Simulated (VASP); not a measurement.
Band gaps of CuI (zinc blende) from VASP (PAW), without and with spin-orbit coupling. Semilocal levels are at their own relaxed cell, hybrids and mBJ at PBE's; 0.00 means no gap at that level.  Unless said otherwise, spin-orbit coupling is left out, though it shifts the bands of the heavy elements here.

The cell of the LDA run:

Space group F-43m (No. 216); a = b = c = 5.8612 Å, α = β = γ = 90.00°

```
atom  site  symmetry       x       y       z
----  ----  --------  ------  ------  ------
Cu      4a      -43m  0.0000  0.0000  0.0000
I       4d      -43m  0.7500  0.7500  0.7500
```
(The calculation used a cell of 2 atoms; values per cell refer to that cell.)

| level | gap without SOC (eV) | gap with SOC (eV) | shift (eV) |
|---|---|---|---|
| LDA | 1.28 | … | … |
| PBEsol | 1.20 | … | … |

Problem. What belongs in the gaps?

Solution. 
- PBEsol, gap with SOC (eV): 1.02
- PBEsol, shift (eV): -0.18
- LDA, gap with SOC (eV): 1.09
- LDA, shift (eV): -0.19

Only levels that ran to the end are used. Left out are those held back, those with too coarse a band path, GW runs whose mesh misses a band edge, hybrids' fits of cells that aren't cubic and levels without matching references; a question may draw on a part of the rest.

The compound is CuI in the zinc blende structure.
